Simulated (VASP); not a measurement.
Output of a VASP run:

OSZICAR:
```
       N       E                     dE             d eps       ncg     rms          rms(c)
DAV:   1     0.457656443760E+02    0.45766E+02   -0.46244E+03  1710   0.113E+03
DAV:   2    -0.532147701949E+01   -0.51087E+02   -0.48775E+02  2347   0.167E+02
DAV:   3    -0.740224758206E+01   -0.20808E+01   -0.20781E+01  2160   0.405E+01
DAV:   4    -0.744660566284E+01   -0.44358E-01   -0.44310E-01  2581   0.593E+00
DAV:   5    -0.744712025127E+01   -0.51459E-03   -0.51456E-03  2218   0.577E-01    0.238E+00
DAV:   6    -0.737615372589E+01    0.70967E-01   -0.17707E-01  1873   0.242E+00    0.171E+00
DAV:   7    -0.737722953114E+01   -0.10758E-02   -0.57925E-02  2451   0.158E+00    0.922E-01
DAV:   8    -0.738146633647E+01   -0.42368E-02   -0.90863E-03  1921   0.827E-01    0.144E-01
DAV:   9    -0.738145357715E+01    0.12759E-04   -0.31220E-04  2216   0.161E-01    0.441E-02
DAV:  10    -0.738153289213E+01   -0.79315E-04   -0.11615E-04  1869   0.979E-02    0.231E-02
DAV:  11    -0.738153448588E+01   -0.15938E-05   -0.61061E-06  2578   0.226E-02    0.456E-03
DAV:  12    -0.738153494970E+01   -0.46382E-06   -0.41624E-07  1942   0.564E-03    0.434E-03
DAV:  13    -0.738153477443E+01    0.17527E-06   -0.18781E-07  1659   0.353E-03    0.349E-04
DAV:  14    -0.738153477204E+01    0.23857E-08   -0.89753E-09   920   0.986E-04
   1 F= -.73815348E+01 E0= -.73815348E+01  d E =-.112773E-10
```

### OUTCAR
```
------------------------ aborting loop because EDIFF is reached ----------------------------------------
  FORCE on cell =-STRESS in cart. coord.  units (eV):
  Direction    XX          YY          ZZ          XY          YZ          ZX
  --------------------------------------------------------------------------------------
  Total        0.0299602      0.0299602      0.0135394     -0.2139649      0.0000000      0.0000000
  in kB        1.4144882      1.4144882      0.6392247    -10.1017713      0.0000000      0.0000000
  external PRESSURE =       1.1560670 kB  Pullay stress =       0.0000000 kB
  volume of cell :       33.94
      direct lattice vectors                 reciprocal lattice vectors
     0.051400000  2.570000000  2.570000000    -0.198522989  0.198522989  0.194552529
     2.570000000  0.051400000  2.570000000     0.198522989 -0.198522989  0.194552529
     2.621400000  2.621400000  0.000000000     0.190737774  0.190737774 -0.194552529
  FREE ENERGIE OF THE ION-ELECTRON SYSTEM (eV)
  ---------------------------------------------------
  free  energy   TOTEN  =        -7.3815347720 eV

  energy  without entropy=       -7.3815347720  energy(sigma->0) =       -7.38153477
```
(Selected blocks of OUTCAR.)

### POSCAR
```
LiCl
1
    0.0514000000     2.5700000000     2.5700000000
    2.5700000000     0.0514000000     2.5700000000
    2.6214000000     2.6214000000     0.0000000000
Li Cl
1 1
Direct
  0.0000000000   0.0000000000   0.0000000000
  0.5000000000   0.5000000000   0.5000000000
```

Task: Reconstruct the remaining input files.

Result: Several could match; the one computed here: the input of the run itself, PBE GGA, plane waves, VASP's PBE PAW potentials (set 64).

INCAR:
```
SYSTEM = LiCl
PREC = Accurate
ENCUT = 600
EDIFF = 1E-7
NELM = 100
ALGO = Normal
LREAL = .FALSE.
LASPH = .TRUE.
ISMEAR = 0
SIGMA = 0.05
GGA = PE
LWAVE = .FALSE.
LCHARG = .FALSE.
ISIF = 2
```

### KPOINTS
```
K-points
0
gamma
  8 8 8
```

POTCAR, in this order: Li_sv Cl (PBE.64 set). Program: vasp_std.

The compound is LiCl in the rock salt structure. This cell was strained or had an atom moved on purpose.
